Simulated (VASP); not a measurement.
OSZICAR of a VASP run on Ag (fcc):

File OSZICAR:
```
       N       E                     dE             d eps       ncg     rms          rms(c)
DAV:   1     0.481312331859E+02    0.48131E+02   -0.57418E+03  1920   0.110E+03
DAV:   2     0.913519241985E+00   -0.47218E+02   -0.45137E+02  1907   0.208E+02
DAV:   3     0.530208475306E+00   -0.38331E+00   -0.38321E+00  2226   0.230E+01
DAV:   4     0.529410630614E+00   -0.79784E-03   -0.79784E-03  2163   0.100E+00
DAV:   5     0.529405014628E+00   -0.56160E-05   -0.56159E-05  2129   0.760E-02    0.483E+00
DAV:   6     0.724395794163E+00    0.19499E+00   -0.89198E-01  1903   0.102E+01    0.314E+00
DAV:   7     0.733357007676E+00    0.89612E-02   -0.85899E-03  2015   0.116E+00    0.172E+00
DAV:   8     0.736507558612E+00    0.31506E-02   -0.10729E-03  1937   0.471E-01    0.481E-02
DAV:   9     0.736485589714E+00   -0.21969E-04   -0.14090E-05  2235   0.456E-02    0.138E-02
DAV:  10     0.736470765595E+00   -0.14824E-04   -0.25429E-05  1941   0.692E-02    0.217E-03
DAV:  11     0.736471067954E+00    0.30236E-06   -0.14250E-07  1356   0.432E-03
   1 F= 0.73647107E+00 E0= 0.73670026E+00  d E =0.736471E+00
       N       E                     dE             d eps       ncg     rms          rms(c)
DAV:   1    -0.676764416547E+01   -0.75041E+01   -0.15618E+02  1899   0.163E+02    0.253E+01
DAV:   2     0.102395927130E+00    0.68700E+01   -0.18463E+01  1884   0.452E+01    0.881E+00
DAV:   3     0.576840545073E+00    0.47444E+00   -0.18459E+00  1927   0.144E+01    0.732E+00
DAV:   4     0.622620561680E+00    0.45780E-01   -0.67701E-02  1967   0.305E+00    0.221E+00
DAV:   5     0.636623891186E+00    0.14003E-01   -0.46881E-02  2034   0.201E+00    0.518E-02
DAV:   6     0.636411877681E+00   -0.21201E-03   -0.45496E-04  1987   0.233E-01    0.321E-02
DAV:   7     0.636362171716E+00   -0.49706E-04   -0.86343E-05  2008   0.861E-02    0.147E-02
DAV:   8     0.636362395509E+00    0.22379E-06   -0.27231E-06  1957   0.169E-02
   2 F= 0.63636240E+00 E0= 0.63651641E+00  d E =-.100109E+00
       N       E                     dE             d eps       ncg     rms          rms(c)
DAV:   1    -0.388140134588E+00   -0.10245E+01   -0.17648E+01  1915   0.494E+01    0.646E+00
DAV:   2     0.601393717229E+00    0.98953E+00   -0.61507E+00  1896   0.256E+01    0.146E+00
DAV:   3     0.611392092042E+00    0.99984E-02   -0.14246E-02  1905   0.168E+00    0.811E-01
DAV:   4     0.616193543789E+00    0.48015E-02   -0.62346E-03  1973   0.569E-01    0.443E-02
DAV:   5     0.616147295487E+00   -0.46248E-04   -0.12007E-04  2010   0.994E-02    0.172E-02
DAV:   6     0.616145374883E+00   -0.19206E-05   -0.86231E-06  2028   0.281E-02    0.476E-03
DAV:   7     0.616146412592E+00    0.10377E-05   -0.21280E-06  1975   0.139E-02    0.239E-03
DAV:   8     0.616145792700E+00   -0.61989E-06   -0.39533E-07  1538   0.622E-03
   3 F= 0.61614579E+00 E0= 0.61630644E+00  d E =-.120325E+00
       N       E                     dE             d eps       ncg     rms          rms(c)
DAV:   1     0.614657721486E+00   -0.14887E-02   -0.27417E-02  1914   0.202E+00    0.259E-01
DAV:   2     0.616098943487E+00    0.14412E-02   -0.70939E-03  1899   0.906E-01    0.747E-02
DAV:   3     0.616129678314E+00    0.30735E-04   -0.44274E-05  1945   0.695E-02    0.497E-02
DAV:   4     0.616148488238E+00    0.18810E-04   -0.10488E-05  2018   0.261E-02    0.226E-03
DAV:   5     0.616148384020E+00   -0.10422E-06   -0.20076E-07  1031   0.478E-03
   4 F= 0.61614838E+00 E0= 0.61631592E+00  d E =-.120323E+00
       N       E                     dE             d eps       ncg     rms          rms(c)
DAV:   1     0.615813576063E+00   -0.33491E-03   -0.59837E-03  1911   0.941E-01    0.121E-01
DAV:   2     0.616139038464E+00    0.32546E-03   -0.15738E-03  1901   0.426E-01    0.343E-02
DAV:   3     0.616140973035E+00    0.19346E-05   -0.90451E-06  1925   0.316E-02    0.227E-02
DAV:   4     0.616138060383E+00   -0.29127E-05   -0.22837E-06  2019   0.120E-02    0.110E-03
DAV:   5     0.616138116854E+00    0.56471E-07   -0.32202E-08   940   0.193E-03
   5 F= 0.61613812E+00 E0= 0.61630249E+00  d E =-.102672E-04
```

**Question.** Which electronic solver shows in the log?

**Answer.** It is blocked Davidson (ALGO = Normal, or the opening steps of other solvers). The INCAR had ALGO = Normal.

**Question.** Can the final energy be trusted as converged?

**Answer.** The run converged. It stopped with EDIFF = 1E-6, NELM = 100, NSW = 60 and EDIFFG = -0.01 after 5 ionic steps (vdW-DF2, plane waves, VASP's PBE PAW potentials (set 64)). Energy and stress use the plane-wave basis of the starting cell.

The compound is Ag in the fcc structure. This run relaxes it. Symmetry was kept, so distortions that lower it aren't found.
